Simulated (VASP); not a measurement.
A convergence study with VASP on PtS2 (atoms displaced from the space group 164 structure): a few settings are varied, all else stays as given below, so the limit is that of these other settings. The cell's lengths are 1 % over those of the tabulated start and one atom is moved, so it is off equilibrium.

```xyz
3
Lattice="1.7877 -3.0964 0.0000 1.7877 3.0964 0.0000 0.0000 0.0000 5.0904" Properties=species:S:1:pos:R:3 pbc="T T T"
Pt     0.0000     0.0000     0.0000
S      1.7877     1.0321     1.1708
S      1.8483    -1.0321     3.9196
```

All values below come from PBE GGA, VASP's PBE PAW potentials (set 64) (plane waves; VASP 6.6.1). The last row used: LREAL = Auto, 600 eV cut-off, 6×6×4 Γ-centred mesh, Gaussian smearing of 0.050 eV, potentials Pt S.

Unless said otherwise, spin-orbit coupling is left out, though it shifts the bands of the heavy elements here. Gaps are read on the run's mesh, which can miss a band edge.

```tsv
setting	E (eV/atom)	pressure (GPa)	largest force (eV/Å)	gap on the mesh (eV)	plane waves
ENCUT = 300, LREAL = .FALSE., PREC = Normal	-5.1188	5.05	0.882	0.857	682
ENCUT = 400, LREAL = .FALSE., PREC = Normal	-5.1190	5.48	0.883	0.856	1043
ENCUT = 500, LREAL = .FALSE., PREC = Normal	-5.1192	5.47	0.884	0.856	1459
ENCUT = 600, LREAL = .FALSE., PREC = Normal	-5.1194	5.52	0.883	0.856	1926
ENCUT = 300, LREAL = .FALSE., PREC = Accurate	-5.1188	5.05	0.882	0.857	682
ENCUT = 400, LREAL = .FALSE., PREC = Accurate	-5.1190	5.48	0.883	0.856	1043
ENCUT = 500, LREAL = .FALSE., PREC = Accurate	-5.1192	5.47	0.883	0.856	1459
ENCUT = 600, LREAL = .FALSE., PREC = Accurate	-5.1194	5.52	0.883	0.856	1926
ENCUT = 300, LREAL = Auto, PREC = Normal	-5.1188	5.00	0.880	0.858	682
ENCUT = 400, LREAL = Auto, PREC = Normal	-5.1189	5.40	0.883	0.856	1043
ENCUT = 500, LREAL = Auto, PREC = Normal	-5.1203	5.51	0.889	0.856	1459
ENCUT = 600, LREAL = Auto, PREC = Normal	-5.1203	5.61	0.878	0.856	1926
ENCUT = 300, LREAL = Auto, PREC = Accurate	-5.1192	5.06	0.882	0.857	682
ENCUT = 400, LREAL = Auto, PREC = Accurate	-5.1193	5.47	0.883	0.856	1043
ENCUT = 500, LREAL = Auto, PREC = Accurate	-5.1196	5.47	0.884	0.856	1459
ENCUT = 600, LREAL = Auto, PREC = Accurate	-5.1199	5.52	0.883	0.856	1926
```

Left out are rungs that failed or repeat a setting and relaxations that didn't move; long series are thinned to 24 rows.

The compound is PtS2 in the 1T layered structure. The cell was not relaxed at this level, it is distorted from the ideal structure.
